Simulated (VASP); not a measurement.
VASP runs on KF (space group Fm-3m) share one base input (PBE GGA, plane waves, VASP's PBE PAW potentials (set 64)) and change the settings named in each case.

### INCAR
```
# general
SYSTEM=KF
PREC  =Accurate
ENCUT =400
LREAL =.FALSE.
LASPH =.TRUE.

# electronic loop
EDIFF =1E-6
NELM  =100
ALGO  =Normal

# smearing
ISMEAR=0
SIGMA =0.01

# functional
GGA   =PE

# ions
ISIF  =2

# output
LWAVE =.FALSE.
LCHARG=.FALSE.
```

KPOINTS:
```
kpoints
0
G
 11 11 11
0 0 0
```

File POSCAR:
```
KF
1
    0.0000000000     2.5893820000     2.5893820000
    2.5893820000     0.0000000000     2.5893820000
    2.5893820000     2.5893820000     0.0000000000
K F
1 1
Direct
  0.0000000000   0.0000000000   0.0000000000
  0.5000000000   0.5000000000   0.5000000000
```

POTCAR, in this order: K_sv F (PBE.64 set). Program: vasp_std.

| change | E(σ→0) (eV/atom) | pressure (GPa) |
|---|---|---|
| base run | -4.1165 | 0.55 |
| EDIFF = 1E-01 | -4.1165 | -2.33 |
| EDIFF = 1E-02 | -4.1155 | 3.35 |
| EDIFF = 1E-03 | -4.1164 | 0.80 |
| EDIFF = 1E-04 | -4.1165 | 0.26 |
| EDIFF = 1E-05 | -4.1165 | 0.62 |
| EDIFF = 1E-06 | -4.1165 | 0.55 |
| EDIFF = 1E-08 | -4.1165 | 0.54 |
| EDIFF = 1E-10 | -4.1165 | 0.54 |
| EDIFF = 1E-12 (not converged) | -4.1165 | 0.54 |
| AEXX = 0.25, HFSCREEN = 0.2, ISYM = 3, LHFCALC = .TRUE., PRECFOCK = Fast, KPOINTS 8×8×8 Γ-centred mesh | -4.9787 | -0.04 |
| KPOINTS 8×8×8 Γ-centred mesh | -4.1168 | 0.58 |
| AEXX = 0.25, HFSCREEN = 0.2, ISYM = 3, LHFCALC = .TRUE., PRECFOCK = Fast, KPOINTS 9×9×9 Γ-centred mesh | -4.9781 | -0.07 |
 Energies of different potentials or functionals have different zeros.  At 400 eV the pressure can carry a Pulay error.

Left out are runs that ran out of time, are held back, or changed the cell or the kind of run, fixed moments of cells without a moment, rows past the twelfth, gaps on odd meshes, pressures of charged cells and columns that move by less than the noise.

The structure comes from a computed database's KF entry; how it stands against other phases isn't given here. The cell was not relaxed at this level, its lattice was scaled by up to 2.5 %.
